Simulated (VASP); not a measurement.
# Ag5C in VASP: single point with PBE

Aim: the single point of Ag5C with PBE.

Everything below comes from runs of VASP 6.6.1. Logs are shortened: lines on timing, memory, paths and dates and some standing lists are left out, and cuts for length are marked.

## (1) The cell of the first run

The cell holds a slab with vacuum, 6 atoms: a = 2.892 Å, b = 2.892 Å, c = 28.445 Å, α = 90.00°, β = 90.00°, γ = 60.00°.

## (2) Single point, PBE

Contents of INCAR:

```
PREC     = Accurate       # precision mode
ENCUT    = 520            # plane-wave cutoff, eV
EDIFF    = 1E-7           # SCF threshold, eV
ISMEAR   = -1             # smearing method
SIGMA    = 0.1            # smearing width, eV
LREAL    = False          # projectors in reciprocal space
LASPH    = True           # aspherical terms in the spheres
NELM     = 80             # most SCF steps
ALGO     = Normal         # electronic algorithm
ISIF     = 2              # what is computed and relaxed
LWAVE    = False          # write WAVECAR
LCHARG   = False          # write CHGCAR
LDIPOL   = True         
IDIPOL   = 3            
DIPOL    = 0.5 0.5 0.496
GGA      = PE             # functional
NBANDS   = 38             # bands
```

Contents of KPOINTS:

```
regular mesh
0
Gamma
  12 12 1
```

Contents of POSCAR:

```
Ag5C
1.0
    2.8920667351      0.0000000000      0.0000000000
    1.4460333675      2.5046032620      0.0000000000
    0.0000000000      0.0000000000     28.4454504039
Ag C
5 1
Direct
    0.6666666667      0.6666666667      0.2917865557
    0.0000000000      0.0000000000      0.3748002738
    0.3333333333      0.3333333333      0.4578139919
    0.6666666667      0.6666666667      0.5428675010
    0.0000000000      0.0000000000      0.6287077937
    0.3333333333      0.3333333333      0.6777614648
```

Potentials or basis: VASP PAW PBE potentials, release 64 (Ag, C).

The run is started by

```console
$ cat potpaw_PBE.64/Ag/POTCAR potpaw_PBE.64/C/POTCAR > POTCAR
$ mpirun -np 1 vasp_std > vasp.out
```

OUTCAR:

```text
PREC = Accurate
   ENCUT = 520
   EDIFF = 1E-7
   ISMEAR = -1
   LREAL = False
   LASPH = True
   NELM = 80
   ISIF = 2
   GGA = PE

 ion  position               nearest neighbor table
   1  0.667  0.667  0.292-   2 2.89   2 2.89   2 2.89
   2  0.000  0.000  0.375-   1 2.89   3 2.89   1 2.89   3 2.89   1 2.89   3 2.89
   3  0.333  0.333  0.458-   2 2.89   2 2.89   2 2.89   4 2.94   4 2.94   4 2.94
   4  0.667  0.667  0.543-   3 2.94   3 2.94   3 2.94   5 2.96   5 2.96   5 2.96
   5  0.000  0.000  0.629-   6 2.18   6 2.18   6 2.18   4 2.96   4 2.96   4 2.96
   6  0.333  0.333  0.678-   5 2.18   5 2.18   5 2.18

  LATTYP: Found a hexagonal cell.
 ALAT       =     2.8920667350
 C/A-ratio  =     9.8356825793

  Lattice vectors:

 A1 = (  -1.4460333675,  -2.5046032620,   0.0000000000)
 A2 = (   2.8920667351,   0.0000000000,   0.0000000000)
 A3 = (   0.0000000000,   0.0000000000,  28.4454504039)

Analysis of symmetry for initial positions (statically):
=====================================================================
 Subroutine PRICEL returns:
 Original cell was already a primitive cell.

 Routine SETGRP: Setting up the symmetry group for a
 hexagonal supercell.

 Subroutine GETGRP returns: Found  6 space group operations
 (whereof  6 operations were pure point group operations)
 out of a pool of 24 trial point group operations.

The static configuration has the point symmetry C_3v.

Analysis of symmetry for dynamics (positions and initial velocities):
=====================================================================
 Subroutine PRICEL returns:
 Original cell was already a primitive cell.

 Routine SETGRP: Setting up the symmetry group for a
 hexagonal supercell.

 Subroutine GETGRP returns: Found  6 space group operations
 (whereof  6 operations were pure point group operations)
 out of a pool of 24 trial point group operations.

The dynamic configuration has the point symmetry C_3v.

 Subroutine INISYM returns: Found  6 space group operations
 (whereof  6 operations are pure point group operations),
 and found     1 'primitive' translations

----------------------------------------------------------------------------------------

                                     Primitive cell

  volume of cell :     206.0440

  direct lattice vectors                    reciprocal lattice vectors
     2.892066735  0.000000000  0.000000000     0.345773487 -0.199632416  0.000000000
     1.446033368  2.504603262  0.000000000     0.000000000  0.399264832  0.000000000
     0.000000000  0.000000000 28.445450404     0.000000000  0.000000000  0.035155007

  length of vectors
     2.892066735  2.892066735 28.445450404     0.399264832  0.399264832  0.035155007

  position of ions in fractional coordinates (direct lattice)
     0.666666667  0.666666667  0.291786556
     0.000000000  0.000000000  0.374800274
     0.333333333  0.333333333  0.457813992
     0.666666667  0.666666667  0.542867501
     0.000000000  0.000000000  0.628707794
     0.333333333  0.333333333  0.677761465

  ion indices of the primitive-cell ions
   primitive index   ion index
                 1           1
                 2           2
                 3           3
                 4           4
                 5           5
                 6           6

----------------------------------------------------------------------------------------

 KPOINTS: regular mesh

Automatic generation of k-mesh.
 Grid dimensions read from file:
 generate k-points for:   12   12    1

 Generating k-lattice:

  Cartesian coordinates                     Fractional coordinates (reciprocal lattice)
     0.028814457 -0.016636035  0.000000000     0.083333333 -0.000000000  0.000000000
     0.000000000  0.033272069  0.000000000     0.000000000  0.083333333  0.000000000
     0.000000000  0.000000000  0.035155007     0.000000000  0.000000000  1.000000000

  Length of vectors
     0.033272069  0.033272069  0.035155007

  Shift w.r.t. Gamma in fractional coordinates (k-lattice)
     0.000000000  0.000000000  0.000000000

 Subroutine IBZKPT returns following result:
 ===========================================

 Found     19 irreducible k-points:

 Following reciprocal coordinates:
            Coordinates               Weight
  0.000000  0.000000  0.000000      1.000000
  0.083333 -0.000000  0.000000      6.000000
  0.166667 -0.000000  0.000000      6.000000
  0.250000 -0.000000  0.000000      6.000000
  0.333333 -0.000000  0.000000      6.000000
  0.416667  0.000000  0.000000      6.000000
[... 11 lines left out ...]
 -0.416667  0.250000  0.000000     12.000000
 -0.333333  0.333333  0.000000      2.000000
   k-points           NKPTS =     19   k-points in BZ     NKDIM =     19   number of bands    NBANDS=     38
   number of dos      NEDOS =    301   number of ions     NIONS =      6
   total plane-waves  NPLWV = 124416
   dimension x,y,z NGX =    24 NGY =   24 NGZ =  216
   dimension x,y,z NGXF=    48 NGYF=   48 NGZF=  432
   ions per type =               5   1
   NGX,Y,Z   is equivalent  to a cutoff of  13.80, 13.80, 12.62 a.u.
   NGXF,Y,Z  is equivalent  to a cutoff of  27.59, 27.59, 25.25 a.u.
 SYSTEM =  unknown system
   PREC   = accura    normal or accurate (medium, high low for compatibility)
   ISTART =      0    job   : 0-new  1-cont  2-samecut
   ICHARG =      2    charge: 1-file 2-atom 10-const
   ISPIN  =      1    spin polarized calculation?
   LNONCOLLINEAR =      F non collinear calculations
   LSORBIT =      F    spin-orbit coupling
   LASPH  =      T    aspherical Exc in radial PAW
   ENCUT  =  520.0 eV  38.22 Ry    6.18 a.u.   5.38  5.38 52.89*2*pi/ulx,y,z
   NELM   =     80;   NELMIN=  2; NELMDL= -5     # of ELM steps
   EDIFF  = 0.1E-06   stopping-criterion for ELM
   LREAL  =      F    real-space projection
   EDIFFG = 0.1E-05   stopping-criterion for IOM
   NSW    =      0    number of steps for IOM
   IBRION =     -1    ionic relax: 0-MD 1-quasi-New 2-CG
   NFREE  =      0    steps in history (QN), initial steepest desc. (CG)
   ISIF   =      2    stress and relaxation
   ISYM   =      2    0-nonsym 1-usesym 2-fastsym
   POTIM  = 0.5000    time-step for ionic-motion
   TEBEG  =    0.0;   TEEND  =   0.0 temperature during run
   PSTRESS=    0.0 pullay stress
   NELECT =      59.0000    total number of electrons
   NUPDOWN=      -1.0000    fix difference up-down
   EMIN   =  10.00;   EMAX   =-10.00  energy-range for DOS
   EFERMI =   0.00;   METHOD = LEGACY
   ISMEAR =    -1;   SIGMA  =   0.10  broadening in eV -4-tet -1-fermi 0-gaus
   EFERMI_NEDOS =   21; number of points for ismear=-14 and -15
   IALGO  =     38    algorithm
   IMIX   =      4    mixing-type and parameters
     AMIX     =   0.40;   BMIX     =  1.00
     AMIX_MAG =   1.60;   BMIX_MAG =  1.00
  volume/ion in A,a.u.               =      34.34       231.74
  Fermi-wavevector in a.u.,A,eV,Ry     =   1.079043  2.039096 15.841727  1.164334
  Thomas-Fermi vector in A             =   2.214998
   LORBIT       =      0    0 simple, 1 ext, 2 COOP (PROOUT), +10 PAW based schemes
   GGA     = PE    functional components
   LHFCALC =     F    Hartree Fock is set to
   AEXX    =    0.0000 exact exchange contribution
   IVDW    =     0    specifies the selected vdW correction
   LEPSILON=     F    determine dielectric tensor
   LRPA    =     F    only Hartree local field effects (RPA)
 non-spin polarized calculation
  energy-cutoff  :      520.00
  volume of cell :      206.04
 maximum number of plane-waves:      5649
 NGX is ok and might be reduce to    24
   NGX = 11   NGY = 11   NGZ =105

 dipolmoment           0.000000      0.000000     -0.184098 electrons x Angstroem

 number of electron      58.9999998 magnetization

 dipolmoment           0.000000      0.000000      0.092635 electrons x Angstroem

 Free energy of the ion-electron system (eV)
  ---------------------------------------------------
  ext. energy  EPLUGINS =         0.00000000
  ---------------------------------------------------
  free energy    TOTEN  =       -17.11293798 eV

  energy without entropy =      -17.04381021  energy(sigma->0) =      -17.07837410

 E-fermi :   0.6572     XC(G=0):  -6.1028

 val. band max:        0.6050668195   @ k =   0.0000   0.0000   0.0000
 cond. band min:       0.6600810708   @ k =   0.5000   0.0833   0.0000
 fundamental gap:      0.0550142513
 Fermi energy:         0.6571930354

 k-point     1 :       0.0000    0.0000    0.0000
  band No.  band energies     occupation
      1     -11.2337      2.00000
      2      -6.7347      2.00000
      3      -6.1960      2.00000
      4      -6.0189      2.00000
      5      -5.6171      2.00000
      6      -5.4409      2.00000
[... 30 lines left out ...]
     37       6.3761      0.00000
     38       7.1169      0.00000

 k-point     2 :       0.0833   -0.0000    0.0000
  band No.  band energies     occupation
      1     -11.1288      2.00000
      2      -6.5535      2.00000
      3      -6.0953      2.00000
      4      -5.8652      2.00000
      5      -5.4915      2.00000
      6      -5.3815      2.00000
[... 30 lines left out ...]
     37       6.5406      0.00000
     38       7.2772      0.00000

 k-point     3 :       0.1667   -0.0000    0.0000
  band No.  band energies     occupation
      1     -10.8385      2.00000
      2      -6.0926      2.00000
      3      -5.9023      2.00000
      4      -5.6017      2.00000
      5      -5.3729      2.00000
      6      -5.1931      2.00000
[... 30 lines left out ...]
     37       7.0255      0.00000
[... 576 lines left out ...]
 k-point    18 :      -0.4167    0.2500    0.0000
  band No.  band energies     occupation
      1      -9.4670      2.00000
      2      -5.9376      2.00000
      3      -5.4268      2.00000
      4      -5.2115      2.00000
      5      -5.0546      2.00000
      6      -4.9571      2.00000
[... 30 lines left out ...]
     37       6.6471      0.00000
     38       7.1060      0.00000

 k-point    19 :      -0.3333    0.3333    0.0000
  band No.  band energies     occupation
      1      -9.4052      2.00000
      2      -5.9644      2.00000
      3      -5.2547      2.00000
      4      -5.1393      2.00000
      5      -5.0908      2.00000
      6      -4.8677      2.00000
[... 30 lines left out ...]
     37       6.0643      0.00000
     38       6.5881      0.00000

------------------------ aborting loop because EDIFF is reached ----------------------------------------

 vacuum level on the upper side and lower side of the slab       (xc-potential included)         1.129        -1.143

  FORCE on cell =-STRESS in cart. coord.  units (eV):
  Direction    XX          YY          ZZ          XY          YZ          ZX
  --------------------------------------------------------------------------------------
  -------------------------------------------------------------------------------------
  Total        2.6189003      2.6189003      0.4756586     -0.0000000      0.0000000     -0.0000000
  in kB       20.3642999     20.3642999      3.6986721     -0.0000000      0.0000000     -0.0000000
  external PRESSURE =      14.8090906 kB  Pullay stress =       0.0000000 kB

 VOLUME and BASIS-vectors are now :
 -----------------------------------------------------------------------------
  energy-cutoff  :      520.00
  volume of cell :      206.04
      direct lattice vectors                 reciprocal lattice vectors
     2.892066735  0.000000000  0.000000000     0.345773487 -0.199632416  0.000000000
     1.446033368  2.504603262  0.000000000     0.000000000  0.399264832  0.000000000
     0.000000000  0.000000000 28.445450404     0.000000000  0.000000000  0.035155007

 POSITION                                       TOTAL-FORCE (eV/Angst)
 -----------------------------------------------------------------------------------
      2.89207      1.66974      8.30000        -0.000000     -0.000000     -0.114080
      0.00000      0.00000     10.66136         0.000000     -0.000000      0.011094
      1.44603      0.83487     13.02273         0.000000     -0.000000      0.107401
      2.89207      1.66974     15.44211         0.000000     -0.000000      0.001098
      0.00000      0.00000     17.88388         0.000000      0.000000     -0.027073
      1.44603      0.83487     19.27923        -0.000000     -0.000000      0.021560
 -----------------------------------------------------------------------------------
    total drift:                                0.000000      0.000000      0.000296

  FREE ENERGIE OF THE ION-ELECTRON SYSTEM (eV)
  ---------------------------------------------------
  free  energy   TOTEN  =       -17.1129379844 eV

  energy  without entropy=      -17.0438102141  energy(sigma->0) =      -17.07837410

 vacuum level on the upper side and lower side of the slab         7.381         5.067
```

Run time: 6.9 min. Hardware: 1 thread of Intel Xeon Platinum 8259CL at 2.50GHz (Skylake/Cascade Lake), shared host; peak memory 0.4 GiB.

What came out:

```
Free energy            : -17.1129 eV
Largest force          : 0.114 eV/Å
Band gap on the k mesh : zero (an odd number of electrons rules out a gap without spin polarisation)
```

Forces on the atoms (eV/Å):
```
Ag   0.000  0.000 -0.114
Ag   0.000  0.000  0.011
Ag   0.000  0.000  0.107
Ag   0.000  0.000  0.001
Ag   0.000  0.000 -0.027
C    0.000  0.000  0.022
```

Levels at points of the mesh, in eV from the Fermi level:
| k point | band 27 | band 28 | band 29 | band 30 | band 31 | band 32 | band 33 | band 34 |
| --- | --- | --- | --- | --- | --- | --- | --- | --- |
| (0.00, 0.00, 0.00) | -3.35 | -3.06 | -3.06 | -2.58 | -0.72 | -0.05 | 2.94 | 2.94 |
| (0.50, 0.00, 0.00) | -2.29 | -0.28 | 0.18 | 0.79 | 1.25 | 1.59 | 1.90 | 3.54 |
